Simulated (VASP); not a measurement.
All values below come from AM05 GGA, VASP's PBE PAW potentials (set 64) (plane waves; VASP).

The input files of a VASP run:

INCAR:
```
# general
SYSTEM  = SnS2
PREC    = Accurate
ENCUT   = 520   # plane-wave cut-off (eV)
LREAL   = .False.
LASPH   = .True.
ICHARG  = 11

# electronic loop
EDIFF   = 1E-7   # SCF stop (eV)
NELM    = 100   # most electronic steps
ALGO    = Normal   # blocked Davidson
LMAXMIX = 4

# smearing
ISMEAR  = 0
SIGMA   = 0.05

# functional
GGA     = AM   # AM05

# output
LWAVE   = .False.
LCHARG  = .False.
LORBIT  = 11   # lm-projected
```

**KPOINTS**
```
k-points along high-symmetry lines
10
Line-mode
Reciprocal
  0.000000   0.000000   0.000000 ! GAMMA
  0.500000  -0.000000   0.000000 ! M

  0.500000  -0.000000   0.000000 ! M
  0.333333   0.333333   0.000000 ! K

  0.333333   0.333333   0.000000 ! K
  0.000000   0.000000   0.000000 ! GAMMA

  0.000000   0.000000   0.000000 ! GAMMA
  0.000000   0.000000   0.500000 ! A

  0.000000   0.000000   0.500000 ! A
  0.500000  -0.000000   0.500000 ! L

  0.500000  -0.000000   0.500000 ! L
  0.333333   0.333333   0.500000 ! H

  0.333333   0.333333   0.500000 ! H
  0.000000   0.000000   0.500000 ! A

  0.500000  -0.000000   0.500000 ! L
  0.500000  -0.000000   0.000000 ! M

  0.333333   0.333333   0.500000 ! H
  0.333333   0.333333   0.000000 ! K
```

### POSCAR
```
SnS2
1
    1.8270417369    -3.1645293921    -0.0000000000
    1.8270417369     3.1645293921     0.0000000000
    0.0000000000     0.0000000000     6.7269923900
Sn S
1 2
Direct
  1.0000000000   0.0000000000   1.0000000000
  0.3333330000   0.6666670000   0.2182941331
  0.6666670000   0.3333330000   0.7817058669
```

POTCAR, in this order: Sn_d S (PBE.64 set). Program: vasp_std. Read from the step before: CHGCAR.

The resulting files:

OSZICAR:
```
       N       E                     dE             d eps       ncg     rms          rms(c)
DAV:   1     0.204530428177E+03    0.20453E+03   -0.12785E+04  3096   0.176E+03
DAV:   2     0.102682858440E+02   -0.19426E+03   -0.19054E+03  3417   0.404E+02
DAV:   3    -0.118763561468E+02   -0.22145E+02   -0.21308E+02  4055   0.126E+02
DAV:   4    -0.125772106656E+02   -0.70085E+00   -0.70018E+00  3718   0.234E+01
DAV:   5    -0.125988991909E+02   -0.21689E-01   -0.21684E-01  4917   0.414E+00
DAV:   6    -0.125991227542E+02   -0.22356E-03   -0.22356E-03  4071   0.357E-01
DAV:   7    -0.125991304456E+02   -0.76914E-05   -0.76914E-05  4937   0.626E-02
DAV:   8    -0.125991305140E+02   -0.68364E-07   -0.68340E-07  4060   0.598E-03
   1 F= -.12599131E+02 E0= -.12599131E+02  d E =-.144536E-11
```

File OUTCAR:
```
 val. band max:        3.0813309726   @ k =   0.1667   0.0000   0.0000

 cond. band min:       4.6245727251   @ k =   0.5000   0.0000   0.5000



 k-point     1 :       0.0000    0.0000    0.0000
  band No.  band energies     occupation
      1     -17.6217      2.00000
      2     -17.6217      2.00000
      3     -17.5836      2.00000
      4     -17.5542      2.00000
      5     -17.5542      2.00000
      6     -10.4439      2.00000
      7      -8.5600      2.00000
      8      -2.0163      2.00000
      9       2.5824      2.00000
     10       2.5824      2.00000
     11       2.6448      2.00000
     12       2.9589      2.00000
     13       2.9589      2.00000
     14       5.3047      0.00000
     15       6.8664      0.00000
     16       8.5275      0.00000
     17       8.5275      0.00000

 k-point     2 :       0.0556    0.0000    0.0000
  band No.  band energies     occupation
      1     -17.6235      2.00000
      2     -17.6197      2.00000
      3     -17.5821      2.00000
      4     -17.5556      2.00000
      5     -17.5541      2.00000
      6     -10.4091      2.00000
      7      -8.5342      2.00000
      8      -2.0167      2.00000
      9       2.2638      2.00000
     10       2.4570      2.00000
     11       2.6514      2.00000
     12       2.8278      2.00000
     13       3.0118      2.00000
     14       5.4980      0.00000
     15       7.0705      0.00000
     16       8.4196      0.00000
     17       8.6070      0.00000

 k-point     3 :       0.1111    0.0000    0.0000
  band No.  band energies     occupation
      1     -17.6294      2.00000
      2     -17.6142      2.00000
      3     -17.5779      2.00000
      4     -17.5592      2.00000
      5     -17.5537      2.00000
      6     -10.3052      2.00000
      7      -8.4593      2.00000
      8      -2.0271      2.00000
      9       1.5973      2.00000
     10       2.1966      2.00000
     11       2.4331      2.00000
     12       2.6756      2.00000
...
```

The density is held fixed in this step, so its total energy and stress have no physical meaning. Without a dispersion term in the relaxation, distances and binding between the weakly bound layers, chains or molecules are unreliable, and so is what depends on them. Unless said otherwise, spin-orbit coupling is left out, though it shifts the bands of the heavy elements here.

The compound is SnS2 in the 1T layered structure. It was relaxed first, which changed the volume by +14 %.
